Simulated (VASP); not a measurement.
All values below come from PBE GGA with D3 dispersion (Becke-Johnson damping), VASP's PBE PAW potentials (set 64) (plane waves; VASP).

Input for VASP

KPOINTS:
```
Regular mesh
0
gamma
  7 7 7
0 0 0
```

POSCAR:
```
KBr
1.0
  0.0000000000   3.3529486995   3.3529486995
  3.3529486995   0.0000000000   3.3529486995
  3.3529486995   3.3529486995   0.0000000000
K Br
1 1
Cart
  0.0000000000   0.0000000000   0.0000000000
  3.3529486995   3.3529486995   3.3529486995
```

**INCAR**
```
! general
SYSTEM   =  KBr
PREC     =  Accurate
ENCUT    =  520
LREAL    =  .False.
LASPH    =  .True.

! electronic loop
EDIFF    =  1E-7
NELM     =  100
ALGO     =  Normal
LMAXMIX  =  4

! smearing
ISMEAR   =  0
SIGMA    =  0.05

! functional
GGA      =  PE
IVDW     =  12

! ions
ISIF     =  2

! output
LWAVE    =  .False.
LCHARG   =  .False.
```

POTCAR, in this order: K_sv Br (PBE.64 set). Program: vasp_std.

Output of the run:

File OSZICAR:
```
       N       E                     dE             d eps       ncg     rms          rms(c)
DAV:   1     0.100156708134E+03    0.10016E+03   -0.68975E+03   480   0.116E+03
DAV:   2    -0.235164306296E-01   -0.10018E+03   -0.94418E+02   612   0.260E+02
DAV:   3    -0.617368120227E+01   -0.61502E+01   -0.61210E+01   628   0.595E+01
DAV:   4    -0.640564155102E+01   -0.23196E+00   -0.23175E+00   804   0.102E+01
DAV:   5    -0.640796153641E+01   -0.23200E-02   -0.23199E-02   632   0.938E-01    0.288E+00
DAV:   6    -0.622543062066E+01    0.18253E+00   -0.29919E-01   576   0.280E+00    0.209E+00
DAV:   7    -0.621242323862E+01    0.13007E-01   -0.14089E-01   604   0.217E+00    0.996E-01
DAV:   8    -0.622244375507E+01   -0.10021E-01   -0.16970E-02   644   0.107E+00    0.128E-01
DAV:   9    -0.622312391010E+01   -0.68016E-03   -0.86699E-04   632   0.205E-01    0.831E-02
DAV:  10    -0.622360053333E+01   -0.47662E-03   -0.55317E-04   544   0.171E-01    0.169E-02
DAV:  11    -0.622360565452E+01   -0.51212E-05   -0.23153E-05   664   0.311E-02    0.685E-03
DAV:  12    -0.622360799346E+01   -0.23389E-05   -0.32983E-06   584   0.156E-02    0.454E-03
DAV:  13    -0.622360828500E+01   -0.29154E-06   -0.62900E-07   636   0.457E-03    0.682E-04
DAV:  14    -0.622360835337E+01   -0.68366E-07   -0.15239E-07   568   0.305E-03
   1 F= -.66169827E+01 E0= -.66169827E+01  d E =-.776399E-16
```

### OUTCAR
```
------------------------ aborting loop because EDIFF is reached ----------------------------------------
 Edisp (eV)   -0.39337
  FORCE on cell =-STRESS in cart. coord.  units (eV):
  Direction    XX          YY          ZZ          XY          YZ          ZX
  --------------------------------------------------------------------------------------
  Total      -0.39817    -0.39817    -0.39817    -0.00000     0.00000     0.00000
  in kB      -8.46198    -8.46198    -8.46198    -0.00000     0.00000     0.00000
  external pressure =       -8.46 kB  Pullay stress =        0.00 kB
  volume of cell :       75.39
      direct lattice vectors                 reciprocal lattice vectors
     0.000000000  3.352948700  3.352948700    -0.149122472  0.149122472  0.149122472
     3.352948700  0.000000000  3.352948700     0.149122472 -0.149122472  0.149122472
     3.352948700  3.352948700  0.000000000     0.149122472  0.149122472 -0.149122472
  FREE ENERGIE OF THE ION-ELECTRON SYSTEM (eV)
  ---------------------------------------------------
  free  energy   TOTEN  =        -6.6169827268 eV

  energy  without entropy=       -6.6169827268  energy(sigma->0) =       -6.61698273
```
(Selected blocks of OUTCAR.)

The compound is KBr in the rock salt structure. This cell is one point of a volume scan, at 1.06 of the reference volume.
